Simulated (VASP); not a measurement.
All values below come from vdW-DF-cx, VASP's PBE PAW potentials (set 64) (plane waves; VASP).

VASP input:

POSCAR:
```
ZrB2
3.1650430
  0.4999999465  -0.8660254590   0.0000000000
  0.4999999465   0.8660254590   0.0000000000
  0.0000000000   0.0000000000   1.1138195176
Zr B
1 2
Cart
  0.0000000000   0.0000000000   0.0000000000
  0.4999999465   0.2886757303   0.5569097588
  0.4999999465  -0.2886757303   0.5569097588
```

INCAR:
```
LMAXMIX = 4
ISMEAR = 0
PREC = Accurate
ALGO = Normal   ! blocked Davidson
LUSE_VDW = T
ENCUT = 520   ! plane-wave cut-off (eV)
LASPH = T   ! aspherical one-centre terms
LORBIT = 11   ! lm-projected
SIGMA = 0.05
LCHARG = F
GGA = CX
NELM = 100
ICHARG = 11   ! fixed density
LWAVE = F
LREAL = F   ! projection in real space or not
EDIFF = 1E-7
AGGAC = 0.0
SYSTEM = ZrB2
```

File KPOINTS:
```
k-points along high-symmetry lines
10
Line-mode
Reciprocal
  0.000000   0.000000   0.000000 ! GAMMA
 -0.000000   0.500000   0.000000 ! M

 -0.000000   0.500000   0.000000 ! M
 -0.333333   0.666667   0.000000 ! K

 -0.333333   0.666667   0.000000 ! K
  0.000000   0.000000   0.000000 ! GAMMA

  0.000000   0.000000   0.000000 ! GAMMA
  0.000000   0.000000   0.500000 ! A

  0.000000   0.000000   0.500000 ! A
 -0.000000   0.500000   0.500000 ! L

 -0.000000   0.500000   0.500000 ! L
 -0.333333   0.666667   0.500000 ! H

 -0.333333   0.666667   0.500000 ! H
  0.000000   0.000000   0.500000 ! A

 -0.000000   0.500000   0.500000 ! L
 -0.000000   0.500000   0.000000 ! M

 -0.333333   0.666667   0.500000 ! H
 -0.333333   0.666667   0.000000 ! K
```

POTCAR, in this order: Zr_sv B (PBE.64 set). Program: vasp_std. Read from the step before: CHGCAR.

The run wrote:

OUTCAR:
```
 ion  position               nearest neighbor table
   1  0.000  0.000  0.000-   2 2.54   3 2.54   2 2.54   3 2.54   3 2.54   3 2.54   2 2.54   2 2.54
                             3 2.54   3 2.54   2 2.54   2 2.54
   2  0.333  0.667  0.500-   3 1.83   3 1.83   3 1.83   1 2.54   1 2.54   1 2.54   1 2.54   1 2.54
                             1 2.54
   3  0.667  0.333  0.500-   2 1.83   2 1.83   2 1.83   1 2.54   1 2.54   1 2.54   1 2.54   1 2.54
                             1 2.54
  LATTYP: Found a hexagonal cell.
 ALAT       =     3.1650430666
 C/A-ratio  =     1.1138194941
 Subroutine PRICEL returns:
 Original cell was already a primitive cell.
 Subroutine GETGRP returns: Found 24 space group operations
The static configuration has the point symmetry D_6h.
The dynamic configuration has the point symmetry D_6h.
 Subroutine INISYM returns: Found 24 space group operations
   k-points           NKPTS =     90   k-points in BZ     NKDIM =     90   number of bands    NBANDS=     13
   number of dos      NEDOS =    301   number of ions     NIONS =      3
   total plane-waves  NPLWV =  16128
   dimension x,y,z NGX =    24 NGY =   24 NGZ =   28
   dimension x,y,z NGXF=    48 NGYF=   48 NGZF=   56
   ions per type =               1   2
   PREC   = accura    normal or accurate (medium, high low for compatibility)
   ISTART =      0    job   : 0-new  1-cont  2-samecut
   ICHARG =     11    charge: 1-file 2-atom 10-const
   ISPIN  =      1    spin polarized calculation?
   LNONCOLLINEAR =      F non collinear calculations
   LSORBIT =      F    spin-orbit coupling
   INIWAV =      1    electr: 0-lowe 1-rand  2-diag
   ENCUT  =  520.0 eV  38.22 Ry    6.18 a.u.   5.88  5.88  6.55*2*pi/ulx,y,z
   NELM   =    100;   NELMIN=  2; NELMDL= -5     # of ELM steps
   EDIFF  = 0.1E-06   stopping-criterion for ELM
   LREAL  =      F    real-space projection
   NLSPLINE    = F    spline interpolate recip. space projectors
   LMAXMIX     =    4 max onsite mixed and CHGCAR
   VOSKOWN=      0    Vosko Wilk Nusair interpolation
   EDIFFG = 0.1E-05   stopping-criterion for IOM
   NSW    =      0    number of steps for IOM
   NBLOCK =      1;   KBLOCK =      1    inner block; outer block
   IBRION =     -1    ionic relax: 0-MD 1-quasi-New 2-CG
   NFREE  =      0    steps in history (QN), initial steepest desc. (CG)
   ISIF   =      2    stress and relaxation
   ISYM   =      2    0-nonsym 1-usesym 2-fastsym
   TEIN   =    0.0    initial temperature
   TEBEG  =    0.0;   TEEND  =   0.0 temperature during run
   SMASS  =  -3.00    Nose mass-parameter (am)
   PSTRESS=    0.0 pullay stress
   NELECT =      18.0000    total number of electrons
   EFERMI =   0.00;   METHOD = LEGACY
   ISMEAR =     0;   SIGMA  =   0.05  broadening in eV -4-tet -1-fermi 0-gaus
   IALGO  =     38    algorithm
   LDIAG  =      T    sub-space diagonalisation (order eigenvalues)
   IMIX   =      4    mixing-type and parameters
     AMIX     =   0.40;   BMIX     =  1.00
     AMIX_MAG =   1.60;   BMIX_MAG =  1.00
     AMIN     =   0.10
   GGA     = CX    functional components
   VOSKOWN =     0    Vosko Wilk Nusair interpolation
   LHFCALC =     F    Hartree Fock is set to
   LHFONE  =     F    Hartree Fock one center treatment
   AEXX    =    0.0000 exact exchange contribution
   LUSE_VDW   =     T    switch on vdW DFT
   IVDW    =     0    specifies the selected vdW correction
   LEPSILON=     F    determine dielectric tensor
   LRPA    =     F    only Hartree local field effects (RPA)
  energy-cutoff  :      520.00
  volume of cell :       30.58
      direct lattice vectors                 reciprocal lattice vectors
     1.582521331 -2.741007817  0.000000000     0.315951507 -0.182414657  0.000000000
     1.582521331  2.741007817  0.000000000     0.315951507  0.182414657  0.000000000
     0.000000000  0.000000000  3.525286667     0.000000000  0.000000000  0.283664874
 k-point     1 :   0.0000 0.0000 0.0000  plane waves:     823
 k-point     2 :   0.0000 0.0556 0.0000  plane waves:     821
 k-point     3 :   0.0000 0.1111 0.0000  plane waves:     812
 k-point     4 :   0.0000 0.1667 0.0000  plane waves:     820
...
```

### OSZICAR
```
       N       E                     dE             d eps       ncg     rms          rms(c)
DAV:   1     0.119452708964E+03    0.11945E+03   -0.10050E+04  2340   0.138E+03
DAV:   2    -0.152973535962E+02   -0.13475E+03   -0.13071E+03  2798   0.341E+02
DAV:   3    -0.206521381645E+02   -0.53548E+01   -0.52449E+01  3845   0.576E+01
DAV:   4    -0.207584598287E+02   -0.10632E+00   -0.10559E+00  2784   0.733E+00
DAV:   5    -0.207614537095E+02   -0.29939E-02   -0.29919E-02  3631   0.932E-01
DAV:   6    -0.207614802095E+02   -0.26500E-04   -0.26499E-04  2832   0.920E-02
DAV:   7    -0.207614807249E+02   -0.51539E-06   -0.51525E-06  3530   0.891E-03
DAV:   8    -0.207614807450E+02   -0.20114E-07   -0.20740E-07  2103   0.111E-03
   1 F= -.20761481E+02 E0= -.20760144E+02  d E =-.267267E-02
```

File OUTCAR:
```
 val. band max:       10.8663022882   @ k =   0.0000   0.0000   0.5000

 cond. band min:      10.8979397812   @ k =   0.0000   0.0000   0.2778



 k-point     1 :       0.0000    0.0000    0.0000
  band No.  band energies     occupation
      1     -38.0075      2.00000
      2     -16.2408      2.00000
      3     -15.6667      2.00000
      4     -15.6667      2.00000
      5      -2.1906      2.00000
      6       7.9016      2.00000
      7       7.9016      2.00000
      8       7.9284      2.00000
      9       8.2231      2.00000
     10      13.9511      0.00000
     11      13.9511      0.00000
     12      14.7458      0.00000
     13      14.7458      0.00000

 k-point     2 :       0.0000    0.0556    0.0000
  band No.  band energies     occupation
      1     -38.0039      2.00000
      2     -16.2355      2.00000
      3     -15.6979      2.00000
      4     -15.6735      2.00000
      5      -2.1280      2.00000
      6       7.7134      2.00000
      7       7.9049      2.00000
      8       7.9900      2.00000
      9       8.1504      2.00000
     10      13.9114      0.00000
     11      14.0580      0.00000
     12      14.2933      0.00000
     13      14.4428      0.00000

 k-point     3 :       0.0000    0.1111    0.0000
  band No.  band energies     occupation
      1     -37.9937      2.00000
      2     -16.2203      2.00000
      3     -15.7868      2.00000
      4     -15.6928      2.00000
      5      -1.9439      2.00000
      6       7.2149      2.00000
      7       7.9070      2.00000
      8       7.9563      2.00000
      9       8.1563      2.00000
     10      13.5831      0.00000
     11      13.7999      0.00000
     12      14.0713      0.00000
     13      14.3155      0.00000

 k-point     4 :       0.0000    0.1667    0.0000
  band No.  band energies     occupation
      1     -37.9779      2.00000
      2     -16.1969      2.00000
      3     -15.9205      2.00000
      4     -15.7222      2.00000
...
```

The density is held fixed in this step, so its total energy and stress have no physical meaning.

The compound is ZrB2 in the AlB2 type structure. It is a metal: the band edges printed above are taken only over the sampled k-points on these lines, and their small separation is no band gap. It was relaxed first.
